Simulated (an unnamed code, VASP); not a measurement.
# TiGe2N4 (TiGe2N4 bilayer, AB) in two plane-wave programs, part 2 of 2

Wanted: the spread between two codes on one cell, functional and k mesh. The cell is taken from a series of runs on this material, whose earlier steps may have relaxed, scaled, displaced or heated it; both programs get it as it stands.

VASP 6.6.1 and the unnamed code.

So far: Starting point; the unnamed code: single point, PBE, spin-orbit coupling.

### Step 3. VASP: single point, PBE, spin-orbit coupling

Level of this step: PBE, spin-orbit coupling, no spin polarisation; plane waves and PAW (N, Ge_d, Ti_sv) (VASP).

The same cell, functional, mesh and smearing now go to VASP, with its own data sets.

Lines of VASP's logs that name or quote its potential files are left out.

Contents of INCAR:

```
SYSTEM = TiGe2N4
PREC = Accurate
ENCUT = 520
EDIFF = 1E-06
NELM = 200
ISMEAR = -1
SIGMA = 0.05
LREAL = .FALSE.
ALGO = Normal
GGA = PE
LNONCOLLINEAR = .TRUE.
MAGMOM = 0 0 0 0 0 0 0 0 0 0 0 0 0 0 0 0 0 0 0 0 0 0 0 0 0 0 0 0 0 0 0 0 0 0 0 0 0 0 0 0 0 0
NBANDS = 148
GGA_COMPAT = .FALSE.
LASPH = .TRUE.
LSORBIT = .TRUE.
LMAXMIX = 4
LORBIT = 11
LWAVE = .FALSE.
LCHARG = .FALSE.
ISIF = 2
LDIPOL = .TRUE.
IDIPOL = 3
DIPOL = 0.5 0.5 0.5
LVHAR = .TRUE.
EFERMI = MIDGAP
NELMDL = -8
KPAR = 4
```

Contents of POSCAR:

```
TiGe2N4
1.0
    3.0041045441      0.0000000000      0.0000000000
   -1.5020522721      2.6016308508      0.0000000000
    0.0000000000      0.0000000000     35.1366264791
N Ge Ti
8 4 2
Direct
    0.0000000000      0.0000000000      0.2561429739
    0.3333333333      0.6666666667      0.3258886073
    0.3333333333      0.6666666667      0.3904602757
    0.0000000000      0.0000000000      0.4601239807
    0.3333333333      0.6666666667      0.5398085599
    0.6666666667      0.3333333333      0.6095369579
    0.6666666667      0.3333333333      0.6741115609
    0.3333333333      0.6666666667      0.7438570261
    0.3333333333      0.6666666667      0.2731012006
    0.3333333333      0.6666666667      0.4432360811
    0.6666666667      0.3333333333      0.5567558397
    0.6666666667      0.3333333333      0.7268991099
    0.0000000000      0.0000000000      0.3581760224
    0.3333333333      0.6666666667      0.6418296507
```

Contents of KPOINTS:

```
Automatic mesh
0
Gamma
12 12 1
0 0 0
```

The projector-augmented-wave data sets are N, Ge_d and Ti_sv (PBE family, release 64).

The run is started by

```sh
> mpirun -np 4 vasp_ncl
```

Numbers of over 12 decimals in the logs are rounded to 6 here.

The log of the run:

```text
[banner, memory and clock lines left out]
running    4 mpi-ranks, on    1 nodes
 distrk:  each k-point on    1 cores,    4 groups
 distr:  one band on    1 cores,    1 groups

 POSCAR found type information on POSCAR N GeTi
 POSCAR found :  3 types and      14 ions
 LDA part: xc-table for (Slater+PW92), standard interpolation
 POSCAR, INCAR and KPOINTS ok, starting setup
 FFT: planning ... GRIDC
 FFT: planning ... GRID_SOFT
 FFT: planning ... GRID
 WAVECAR not read
 entering main loop
       N       E                     dE             d eps       ncg     rms          rms(c)
DAV:   1     0.228086701527E+04    0.22809E+04   -0.50716E+04 12844   0.319E+03
DAV:   2     0.507756782815E+03   -0.17731E+04   -0.16599E+04  9264   0.108E+03
DAV:   3    -0.299542814001E+02   -0.53771E+03   -0.50208E+03 10460   0.321E+02
DAV:   4    -0.122727968823E+03   -0.92774E+02   -0.90884E+02 11568   0.139E+02
DAV:   5    -0.130570538392E+03   -0.78426E+01   -0.78160E+01 13528   0.398E+01
DAV:   6    -0.130984431993E+03   -0.41389E+00   -0.41367E+00 14368   0.789E+00
DAV:   7    -0.130999140737E+03   -0.14709E-01   -0.14706E-01 15336   0.140E+00
DAV:   8    -0.130999709972E+03   -0.56924E-03   -0.56919E-03 14448   0.273E-01    0.346E+01
DAV:   9    -0.107247580844E+03    0.23752E+02   -0.12610E+02 13860   0.702E+01    0.186E+01
DAV:  10    -0.107357471322E+03   -0.10989E+00   -0.45281E+01 12016   0.402E+01    0.127E+01
DAV:  11    -0.105933562069E+03    0.14239E+01   -0.53993E+00 12028   0.131E+01    0.707E+00
DAV:  12    -0.105566425637E+03    0.36714E+00   -0.25155E+00 13320   0.103E+01    0.402E+00
DAV:  13    -0.105474597261E+03    0.91828E-01   -0.82821E-01 12724   0.423E+00    0.184E+00
DAV:  14    -0.105459597510E+03    0.15000E-01   -0.87590E-02 13328   0.174E+00    0.110E+00
[...]
DAV:  24    -0.105450734500E+03   -0.99475E-04   -0.65213E-06  8732   0.867E-03    0.272E-03
DAV:  25    -0.105450800460E+03   -0.65960E-04   -0.34876E-06  8284   0.615E-03    0.157E-03
DAV:  26    -0.105450826517E+03   -0.26057E-04   -0.11238E-06  7068   0.332E-03    0.980E-04
DAV:  27    -0.105450835989E+03   -0.94723E-05   -0.15138E-07  6220   0.237E-03    0.547E-04
DAV:  28    -0.105450843163E+03   -0.71737E-05   -0.17937E-07  6140   0.170E-03    0.361E-04
DAV:  29    -0.105450846102E+03   -0.29396E-05   -0.67213E-08  5780   0.135E-03    0.290E-04
DAV:  30    -0.105450847359E+03   -0.12566E-05   -0.59337E-08  5732   0.892E-04    0.202E-04
DAV:  31    -0.105450848164E+03   -0.80463E-06   -0.37924E-08  5740   0.735E-04
   1 F= -.10545085E+03 E0= -.10545084E+03  d E =-.106006E-04  mag=    -0.0000    -0.0000    -0.0000
```

From OUTCAR (step 3):

```text
ion  position               nearest neighbor table
   1  0.000  0.000  0.256-   9 1.83   9 1.83   9 1.83
   2  0.333  0.667  0.326-   9 1.85  13 2.07  13 2.07  13 2.07
   3  0.333  0.667  0.390-  10 1.85  13 2.07  13 2.07  13 2.07
   4  0.000  0.000  0.460-  10 1.83  10 1.83  10 1.83
   5  0.333  0.667  0.540-  11 1.83  11 1.83  11 1.83
   6  0.667  0.333  0.610-  11 1.85  14 2.07  14 2.07  14 2.07
   7  0.667  0.333  0.674-  12 1.85  14 2.07  14 2.07  14 2.07
   8  0.333  0.667  0.744-  12 1.83  12 1.83  12 1.83
   9  0.333  0.667  0.273-   1 1.83   1 1.83   1 1.83   2 1.85
  10  0.333  0.667  0.443-   4 1.83   4 1.83   4 1.83   3 1.85
  11  0.667  0.333  0.557-   5 1.83   5 1.83   5 1.83   6 1.85
  12  0.667  0.333  0.727-   8 1.83   8 1.83   8 1.83   7 1.85
  13  0.000  0.000  0.358-   3 2.07   3 2.07   3 2.07   2 2.07   2 2.07   2 2.07
  14  0.333  0.667  0.642-   7 2.07   7 2.07   7 2.07   6 2.07   6 2.07   6 2.07

  LATTYP: Found a hexagonal cell.
 ALAT       =     3.0041045441
 C/A-ratio  =    11.6962062949

 Subroutine GETGRP returns: Found  6 space group operations
 (whereof  6 operations were pure point group operations)

The static configuration has the point symmetry C_3v.

 Found     31 irreducible k-points:

   k-points           NKPTS =     31   k-points in BZ     NKDIM =     31   number of bands    NBANDS=    148

   dimension x,y,z NGX =    24 NGY =   24 NGZ =  270
   dimension x,y,z NGXF=    48 NGYF=   48 NGZF=  540

   ENCUT  =  520.0 eV  38.22 Ry    6.18 a.u.   5.59  5.59 65.33*2*pi/ulx,y,z

   NELECT =     120.0000    total number of electrons

 k-points in reciprocal lattice and weights: Automatic mesh
   0.00000000  0.00000000  0.00000000       0.007
   0.08333333 -0.00000000  0.00000000       0.021
  -0.08333333  0.00000000  0.00000000       0.021
   0.16666667 -0.00000000  0.00000000       0.021
  -0.16666667  0.00000000  0.00000000       0.021
   0.25000000 -0.00000000  0.00000000       0.021
  -0.25000000  0.00000000  0.00000000       0.021
   0.33333333 -0.00000000  0.00000000       0.021
  -0.33333333  0.00000000  0.00000000       0.021
[...]
-0.33333333 -0.25000000  0.00000000       0.042
   0.33333333  0.33333333  0.00000000       0.014

 dipolmoment           0.000000      0.000000     -0.006592 electrons x Angstroem

 average (electrostatic) potential at core
       1 -67.2175       2 -66.5428       3 -66.5465       4 -67.2456       5 -67.3844
       6 -66.6963       7 -66.6954       8 -67.3702       9 -78.1186      10 -78.1510
      11 -78.2856      12 -78.2715      13 -79.8826      14 -80.0337

 E-fermi :   1.2339

 k-point     1 :       0.0000    0.0000    0.0000
  band No.  band energies     occupation
    ...
    116       0.0097      1.00000
    117       0.1336      1.00000
    118       0.1336      1.00000
    119       0.6723      0.99999
    120       0.6723      0.99999
    121       2.4741      0.00000
    122       2.4741      0.00000
    123       2.6907      0.00000
    124       2.6907      0.00000
    125       4.1506      0.00000
    ...

 k-point     2 :       0.0833   -0.0000    0.0000
  band No.  band energies     occupation
    ...
    116      -0.1070      1.00000
    117       0.3679      1.00000
    118       0.3685      1.00000
    119       0.7464      0.99994
    120       0.7469      0.99994
    121       2.6423      0.00000
    122       2.6425      0.00000
    123       2.8139      0.00000
    124       2.8141      0.00000
    125       4.1176      0.00000
    ...

 k-point     3 :      -0.0833    0.0000    0.0000
  band No.  band energies     occupation
    ...
    116      -0.1070      1.00000
    117       0.3679      1.00000
    118       0.3685      1.00000
    119       0.7464      0.99994
    120       0.7469      0.99994
    121       2.6423      0.00000
    122       2.6425      0.00000
    123       2.8139      0.00000
    124       2.8141      0.00000
    125       4.1176      0.00000
    ...

  Total       11.4831892     11.4831892      9.7518406     -0.0000000      0.0000000     -0.0000000
  in kB       66.9965323     66.9965323     56.8953007     -0.0000000      0.0000000     -0.0000000
  external PRESSURE =      63.6294551 kB  Pullay stress =       0.0000000 kB

  energy-cutoff  :      520.00
  volume of cell :      274.61
      direct lattice vectors                 reciprocal lattice vectors
     3.004104544  0.000000000  0.000000000     0.332877896  0.192187143  0.000000000
    -1.502052272  2.601630851  0.000000000     0.000000000  0.384374286  0.000000000
     0.000000000  0.000000000 35.136626479     0.000000000  0.000000000  0.028460330

 POSITION                                       TOTAL-FORCE (eV/Angst)
 -----------------------------------------------------------------------------------
      0.00000      0.00000      9.00000         0.000000     -0.000000     -0.553770
     -0.00000      1.73442     11.45063         0.000000     -0.000000     -0.117933
     -0.00000      1.73442     13.71946         0.000000     -0.000000      0.116853
      0.00000      0.00000     16.16720         0.000000     -0.000000      0.439951
     -0.00000      1.73442     18.96705         0.000000     -0.000000     -0.435937
      1.50205      0.86721     21.41707        -0.000000      0.000000     -0.117545
      1.50205      0.86721     23.68601        -0.000000      0.000000      0.117970
     -0.00000      1.73442     26.13663        -0.000000     -0.000000      0.553610
     -0.00000      1.73442      9.59585        -0.000000     -0.000000     -0.067103
     -0.00000      1.73442     15.57382         0.000000      0.000000     -0.007654
      1.50205      0.86721     19.56252         0.000000     -0.000000      0.005788
      1.50205      0.86721     25.54078        -0.000000      0.000000      0.067152
      0.00000      0.00000     12.58510        -0.000000     -0.000000     -0.000926
     -0.00000      1.73442     22.55173         0.000000      0.000000     -0.000458
 -----------------------------------------------------------------------------------
    total drift:                                0.000002     -0.000001      0.000221

  FREE ENERGIE OF THE ION-ELECTRON SYSTEM (eV)
  ---------------------------------------------------
  free  energy   TOTEN  =      -105.4508481637 eV

  energy  without entropy=     -105.4508375631  energy(sigma->0) =     -105.45084286

 vacuum level on the upper side and lower side of the slab         7.209         7.362

 Spin-Orbit-Coupling matrix elements
 Ion:    1  E_soc:     -0.0001080
 Ion:    2  E_soc:     -0.0000983
 Ion:    3  E_soc:     -0.0000984
 Ion:    4  E_soc:     -0.0001076
 Ion:    5  E_soc:     -0.0001080
 Ion:    6  E_soc:     -0.0000984
 Ion:    7  E_soc:     -0.0000983
 Ion:    8  E_soc:     -0.0001080
 Ion:    9  E_soc:     -0.0149383
 Ion:   10  E_soc:     -0.0149411
 Ion:   11  E_soc:     -0.0149535
 Ion:   12  E_soc:     -0.0149383
 Ion:   13  E_soc:     -0.0102626
 Ion:   14  E_soc:     -0.0102631

 total charge
# of ion       s       p       d       tot
------------------------------------------
    1        1.242   2.560   0.000   3.802
    2        1.257   2.511   0.000   3.767
    3        1.257   2.511   0.000   3.768
    4        1.243   2.564   0.000   3.807
    5        1.243   2.561   0.000   3.805
    6        1.257   2.511   0.000   3.767
    7        1.257   2.511   0.000   3.767
    8        1.242   2.560   0.000   3.802
    9        1.024   1.394  10.369  12.787
   10        1.024   1.395  10.370  12.789
   11        1.024   1.395  10.369  12.788
   12        1.024   1.394  10.369  12.787
   13        2.215   6.263   1.854  10.332
   14        2.215   6.263   1.854  10.332
--------------------------------------------------
tot         18.521  38.392  45.186 102.100

 magnetization (x)
# of ion       s       p       d       tot
------------------------------------------
    1       -0.000  -0.000   0.000  -0.000
    2       -0.000   0.000   0.000   0.000
    3        0.000  -0.000   0.000  -0.000
    4       -0.000   0.000   0.000  -0.000
    5       -0.000   0.000   0.000  -0.000
    6       -0.000   0.000   0.000   0.000
    7       -0.000   0.000   0.000  -0.000
    8        0.000   0.000   0.000   0.000
    9        0.000  -0.000   0.000  -0.000
   10        0.000   0.000   0.000   0.000
   11       -0.000   0.000  -0.000   0.000
   12       -0.000  -0.000   0.000  -0.000
   13        0.000  -0.000   0.000   0.000
   14       -0.000   0.000   0.000   0.000
--------------------------------------------------
tot         -0.000  -0.000  -0.000  -0.000

 magnetization (y)
# of ion       s       p       d       tot
------------------------------------------
    1        0.000  -0.000   0.000  -0.000
    2        0.000   0.000   0.000   0.000
    3        0.000   0.000   0.000   0.000
    4        0.000   0.000   0.000   0.000
    5        0.000   0.000   0.000   0.000
    6        0.000   0.000   0.000   0.000
    7        0.000  -0.000   0.000  -0.000
    8        0.000   0.000   0.000   0.000
    9        0.000   0.000  -0.000  -0.000
   10        0.000   0.000   0.000   0.000
   11        0.000   0.000  -0.000  -0.000
   12        0.000   0.000   0.000   0.000
   13       -0.000   0.000   0.000  -0.000
   14        0.000   0.000   0.000   0.000
--------------------------------------------------
tot         -0.000  -0.000  -0.000  -0.000

 magnetization (z)
# of ion       s       p       d       tot
------------------------------------------
    1        0.000   0.000   0.000   0.000
    2        0.000  -0.000   0.000  -0.000
    3       -0.000   0.000   0.000  -0.000
    4        0.000  -0.000   0.000  -0.000
    5       -0.000   0.000   0.000   0.000
    6        0.000  -0.000   0.000  -0.000
    7       -0.000  -0.000   0.000  -0.000
    8        0.000  -0.000   0.000  -0.000
    9        0.000  -0.000   0.000  -0.000
   10        0.000   0.000   0.000   0.000
   11        0.000  -0.000  -0.000  -0.000
   12        0.000   0.000   0.000   0.000
   13       -0.000   0.000   0.000  -0.000
   14       -0.000  -0.000  -0.000  -0.000
--------------------------------------------------
tot         -0.000  -0.000  -0.000  -0.000

[... 3 further parts left out ...]
```

This run has no spin polarisation, so a moment on Ti, if there is one, isn't seen.

### Step 4. Comparison

Known differences besides the potentials themselves: spin-orbit coupling enters by fully relativistic files in the unnamed code and inside the spheres in VASP; the cutoff is 420 eV in the unnamed code and 520 eV in VASP. Total energies have different zeros and are not compared.

The two programs side by side:

```
              quantity  unnamed  VASP  difference
gap on the k mesh (eV)   1.051  1.047      +0.005
```

A gap on the mesh is an upper bound, since the band edges may lie between its points. Where the cell holds vacuum, a pressure given here is an average over it and none of the material.

### Step 5. Outcome

| Item | Value |
| --- | --- |
| difference in gap on the k mesh (single point, PBE, spin-orbit coupling) | 0.0045 eV |

**Reading.** The difference in gap on the k mesh is 0.0045 eV (single point, PBE, spin-orbit coupling), within the 0.08 eV picked in this series as the mark of a large difference. Such differences can come from data sets, numerical settings and the points named under the comparisons, not from the functional's error against experiment.

[Lines on the potential files, build, host, timing and source positions are cut from VASP's logs without a mark.]

[Logs are printed without paths, hosts, clocks, repeated set-up lines and the standing remarks that a program may print on its own settings, such as how far it seeks lower states.]

[Hosts, paths, dates, database ids (printed as entryN), source tags and the programs' standing remarks are cut or masked in the printed files.]

[VASP runs that did not converge can be left out without a line of their own.]
